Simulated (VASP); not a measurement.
# YAgS2 (R-3m) in VASP: single point with PBEsol

Aim: the single point of YAgS2 with PBEsol.

Program: VASP 6.6.1. These are calculated values, not measurements. Logs are shortened: lines on timing, memory, paths and dates and some standing lists are left out, and cuts for length are marked.

**1. The crystal as given**

Symmetry: R-3m, No. 166, trigonal system. The conventional cell has a = 3.979 Å, b = 3.979 Å, c = 17.801 Å, α = 90.00°, β = 90.00°, γ = 120.00°. Around Y (site symmetry -3m) lie 6 S at 2.72 Å. Around Ag (site symmetry -3m) lie 6 S at 2.74 Å. S (site symmetry 3m) is surrounded by 3 Y at 2.72 Å and 3 Ag at 2.74 Å.

The cell was built by a generator and needn't be a form met in nature.

**2. Single point, PBEsol**

INCAR

```
SYSTEM = YAgS2
ALGO     = Normal         ! electronic algorithm
EDIFF    = 1E-6           ! SCF threshold, eV
ENCUT    = 520            ! plane-wave cutoff, eV
GGA      = PS             ! functional
ISIF     = 2              ! what is computed and relaxed
ISMEAR   = 0              ! smearing method
LASPH    = .True.         ! aspherical terms in the spheres
LCHARG   = .True.         ! write CHGCAR
LELF     = .True.         ! ELF
LREAL    = .False.        ! projectors in reciprocal space
LVHAR    = .True.       
LWAVE    = .False.        ! write WAVECAR
NBANDS   = 25             ! bands
NELM     = 60             ! most SCF steps
PREC     = Accurate       ! precision mode
SIGMA    = 0.1            ! smearing width, eV
```

KPOINTS

```
k-points
0
Gamma
  6 6 6
  0 0 0
```

POSCAR

```
YAgS2
1.0
    1.9893149073      1.1485314972      5.9336715468
   -1.9893149073      1.1485314972      5.9336715468
    0.0000000000     -2.2970629945      5.9336715468
Y Ag S
1 1 2
Direct
    0.0000000000      0.0000000000      0.0000000000
    0.5000000000      0.5000000000      0.5000000000
    0.2510340730      0.2510340730      0.2510340730
    0.7489659270      0.7489659270      0.7489659270
```

Potentials or basis: VASP PAW PBE potentials, release 64 (Y_sv, Ag, S).

Command:

```
$ cat potpaw_PBE.64/Y_sv/POTCAR potpaw_PBE.64/Ag/POTCAR potpaw_PBE.64/S/POTCAR > POTCAR
$ mpirun -np 1 vasp_std > vasp.out
```

OUTCAR:

```text
SYSTEM = YAgS2
   EDIFF = 1E-6
   ENCUT = 520
   GGA = PS
   ISIF = 2
   ISMEAR = 0
   LASPH = .True.
   LREAL = .False.
   NELM = 60
   PREC = Accurate

 ion  position               nearest neighbor table
   1  0.000  0.000  0.000-   4 2.72   4 2.72   3 2.72   3 2.72   4 2.72   3 2.72   2 3.75   2 3.75
                             2 3.75   2 3.75   2 3.75   2 3.75
   2  0.500  0.500  0.500-   3 2.74   3 2.74   4 2.74   4 2.74   3 2.74   4 2.74   1 3.75   1 3.75
                             1 3.75   1 3.75   1 3.75   1 3.75
   3  0.251  0.251  0.251-   1 2.72   1 2.72   1 2.72   2 2.74   2 2.74   2 2.74
   4  0.749  0.749  0.749-   1 2.72   1 2.72   1 2.72   2 2.74   2 2.74   2 2.74

  LATTYP: Found a trigonal (rhomboedric) cell.
 ALAT       =     6.3627789861
 COS(alpha) =     0.8045015161

  Lattice vectors:

 A1 = (   1.9893149073,   1.1485314972,   5.9336715468)
 A2 = (  -1.9893149073,   1.1485314972,   5.9336715468)
 A3 = (   0.0000000000,  -2.2970629945,   5.9336715468)

Analysis of symmetry for initial positions (statically):
=====================================================================
 Subroutine PRICEL returns:
 Original cell was already a primitive cell.

 Routine SETGRP: Setting up the symmetry group for a
 trigonal (rhombohedral) supercell.

 Subroutine GETGRP returns: Found 12 space group operations
 (whereof 12 operations were pure point group operations)
 out of a pool of 12 trial point group operations.

The static configuration has the point symmetry D_3d.

Analysis of symmetry for dynamics (positions and initial velocities):
=====================================================================
 Subroutine PRICEL returns:
 Original cell was already a primitive cell.

 Routine SETGRP: Setting up the symmetry group for a
 trigonal (rhombohedral) supercell.

 Subroutine GETGRP returns: Found 12 space group operations
 (whereof 12 operations were pure point group operations)
 out of a pool of 12 trial point group operations.

The dynamic configuration has the point symmetry D_3d.

 Subroutine INISYM returns: Found 12 space group operations
 (whereof 12 operations are pure point group operations),
 and found     1 'primitive' translations

----------------------------------------------------------------------------------------

                                     Primitive cell

  volume of cell :      81.3432

  direct lattice vectors                    reciprocal lattice vectors
     1.989314907  1.148531497  5.933671547     0.251342811  0.145112839  0.056176573
[... 93 lines left out ...]
   NSW    =      0    number of steps for IOM
   IBRION =     -1    ionic relax: 0-MD 1-quasi-New 2-CG
   NFREE  =      0    steps in history (QN), initial steepest desc. (CG)
   ISIF   =      2    stress and relaxation
   ISYM   =      2    0-nonsym 1-usesym 2-fastsym
   POTIM  = 0.5000    time-step for ionic-motion
   TEBEG  =    0.0;   TEEND  =   0.0 temperature during run
   PSTRESS=    0.0 pullay stress
   NELECT =      34.0000    total number of electrons
   NUPDOWN=      -1.0000    fix difference up-down
   EMIN   =  10.00;   EMAX   =-10.00  energy-range for DOS
   EFERMI =   0.00;   METHOD = LEGACY
   ISMEAR =     0;   SIGMA  =   0.10  broadening in eV -4-tet -1-fermi 0-gaus
   EFERMI_NEDOS =   21; number of points for ismear=-14 and -15
   IALGO  =     38    algorithm
   IMIX   =      4    mixing-type and parameters
     AMIX     =   0.40;   BMIX     =  1.00
     AMIX_MAG =   1.60;   BMIX_MAG =  1.00
  volume/ion in A,a.u.               =      20.34       137.23
  Fermi-wavevector in a.u.,A,eV,Ry     =   1.224036  2.313092 20.385110  1.498263
  Thomas-Fermi vector in A             =   2.359125
   LORBIT       =      0    0 simple, 1 ext, 2 COOP (PROOUT), +10 PAW based schemes
   GGA     = PS    functional components
   LHFCALC =     F    Hartree Fock is set to
   AEXX    =    0.0000 exact exchange contribution
   IVDW    =     0    specifies the selected vdW correction
   LEPSILON=     F    determine dielectric tensor
   LRPA    =     F    only Hartree local field effects (RPA)
 non-spin polarized calculation
 Gauss-broadening in eV      SIGMA  =   0.10
  energy-cutoff  :      520.00
  volume of cell :       81.34
 maximum number of plane-waves:      2224
   NGX = 23   NGY = 23   NGZ = 23

 number of electron      34.0000001 magnetization

 Free energy of the ion-electron system (eV)
  ---------------------------------------------------
  ext. energy  EPLUGINS =         0.00000000
  ---------------------------------------------------
  free energy    TOTEN  =       -24.17111038 eV

  energy without entropy =      -24.17111038  energy(sigma->0) =      -24.17111038

 E-fermi :   5.5112     XC(G=0): -10.6298

 val. band max:        4.9951778414   @ k =   0.5000   0.5000   0.5000
 cond. band min:       6.8553482135   @ k =   0.5000   0.5000  -0.0000
 fundamental gap:      1.8601703721
 Fermi energy:         5.5111751261

 k-point     1 :       0.0000    0.0000    0.0000
  band No.  band energies     occupation
      1     -37.0950      2.00000
      2     -17.2380      2.00000
      3     -17.0467      2.00000
      4     -17.0467      2.00000
      5      -7.8901      2.00000
      6      -6.5320      2.00000
[... 661 lines left out ...]
     24      11.5805      0.00000
     25      12.2293      0.00000

 [... further k-points ...]

------------------------ aborting loop because EDIFF is reached ----------------------------------------

  FORCE on cell =-STRESS in cart. coord.  units (eV):
  Direction    XX          YY          ZZ          XY          YZ          ZX
  --------------------------------------------------------------------------------------
  -------------------------------------------------------------------------------------
  Total       -0.0272321     -0.0272321     -0.0191032      0.0000000      0.0000000      0.0000000
  in kB       -0.5363766     -0.5363766     -0.3762659      0.0000000      0.0000000      0.0000000
  external PRESSURE =      -0.4830064 kB  Pullay stress =       0.0000000 kB

 VOLUME and BASIS-vectors are now :
 -----------------------------------------------------------------------------
  energy-cutoff  :      520.00
  volume of cell :       81.34
      direct lattice vectors                 reciprocal lattice vectors
     1.989314907  1.148531497  5.933671547     0.251342811  0.145112839  0.056176573
    -1.989314907  1.148531497  5.933671547    -0.251342811  0.145112839  0.056176573
     0.000000000 -2.297062995  5.933671547     0.000000000 -0.290225679  0.056176573

 POSITION                                       TOTAL-FORCE (eV/Angst)
 -----------------------------------------------------------------------------------
      0.00000      0.00000      0.00000        -0.000000      0.000000      0.000000
      0.00000     -0.00000      8.90051         0.000000      0.000000      0.000000
      0.00000     -0.00000      4.46866        -0.000000      0.000000     -0.005396
      0.00000     -0.00000     13.33235        -0.000000     -0.000000      0.005396
 -----------------------------------------------------------------------------------
    total drift:                                0.000000     -0.000000     -0.000000

  FREE ENERGIE OF THE ION-ELECTRON SYSTEM (eV)
  ---------------------------------------------------
  free  energy   TOTEN  =       -24.1711103813 eV

  energy  without entropy=      -24.1711103813  energy(sigma->0) =      -24.17111038
```

stdout:

```text
POSCAR found type information on POSCAR Y AgS
 POSCAR found :  3 types and       4 ions
 scaLAPACK will be used
 -----------------------------------------------------------------------------
|                                                                             |
|                                                                             |
|     You enforced a specific xc type in the INCAR file but a different       |
|     I HOPE YOU KNOW WHAT YOU ARE DOING!                                     |
|                                                                             |
 -----------------------------------------------------------------------------

 LDA part: xc-table for (Slater+PW92), standard interpolation
 POSCAR, INCAR and KPOINTS ok, starting setup
 FFT: planning ... GRIDC
 FFT: planning ... GRID_SOFT
 FFT: planning ... GRID
 WAVECAR not read
 entering main loop
```

Run time: 2.3 min. Hardware: 1 thread of Intel Xeon Platinum 8488C (Sapphire Rapids), shared host; peak memory 0.38 GiB.

Results:

| Quantity | Value |
| --- | --- |
| Free energy | -24.1711 eV |
| Pressure | 0.0 GPa |
| Largest force | 0.005 eV/Å |
| Band gap on the k mesh | 1.86 eV, indirect (least direct gap 2.07 eV) |

Forces on the atoms (eV/Å):
```
Y    0.000  0.000  0.000
Ag   0.000  0.000  0.000
S    0.000  0.000 -0.005
S    0.000  0.000  0.005
```

Caveat: the PAW data sets were made with another functional, which shifts forces and pressure a little. A k mesh can miss the band edges.
